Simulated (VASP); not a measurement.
Here is the system:

```
CELL_PARAMETERS angstrom
      1.86032    -3.13146     0.00000
      1.86032     3.13146     0.00000
      0.00000     0.00000     5.96096
ATOMIC_POSITIONS crystal
  Sn 0.00000 0.00000 0.00000
  S  0.33333 0.66667 0.25000
  S  0.68522 0.35189 0.75000
```

All values below come from PBE GGA, VASP's PBE PAW potentials (set 64) (plane waves; VASP 6.6.1). Numerical set-up: 400 eV cut-off, 6×6×4 Γ-centred mesh, Gaussian smearing of 0.050 eV, potentials Sn_d S.

### Question
Predict the energy per atom (σ→0), pressure.

### Answer

energy per atom (σ→0): -4.385 eV/atom
pressure: 1.66 GPa

The absolute energy has meaning only against runs of the same code, potentials and settings.

The compound is SnS2 in the 1T layered structure. The cell was not relaxed at this level, atoms are displaced from their ideal sites.
